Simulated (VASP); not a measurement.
Input:

```xyz
1
Lattice="-2.2526 2.2526 2.2526 2.2526 -2.2526 2.2526 2.2526 2.2526 -2.2526" Properties=species:S:1:pos:R:3 pbc="T T T"
Cs     2.2526     2.2526    -2.2526
```

All values below come from PBEsol GGA, VASP's PBE PAW potentials (set 64) (plane waves; VASP). Settings: 500 eV cut-off, 11×11×11 Γ-centred mesh, first-order Methfessel-Paxton smearing of 0.10 eV, potentials Cs_sv.

Energy and stress use the plane-wave basis of the starting cell.

Question: The ions, cell shape and volume at an external pressure of 5.0 GPa are relaxed. Give the cell that the relaxation ends in.

Answer: 
```xyz
1
Lattice="-2.2266 2.2266 2.2266 2.2266 -2.2266 2.2266 2.2266 2.2266 -2.2266" Properties=species:S:1:pos:R:3 pbc="T T T"
Cs     0.0000     0.0000     0.0000
```
Space group Im-3m (229), at a tolerance of 0.03 Å.

Question: How do energy and volume change from the first to the last step?

Answer: The energy (σ→0) changes by +46.5 meV/atom and the volume by -3.4 %, in 3 ionic steps.

The crystal is Cs held in the bcc structure, which is hypothetical at this pressure: real Cs has by then transformed to other phases. The starting cell is already compressed, at about 4.6 GPa, and this run relaxes it under an external pressure of 5 GPa, so the changes in energy and volume cover only the last part of the compression. Symmetry was kept, so distortions that lower it aren't found.
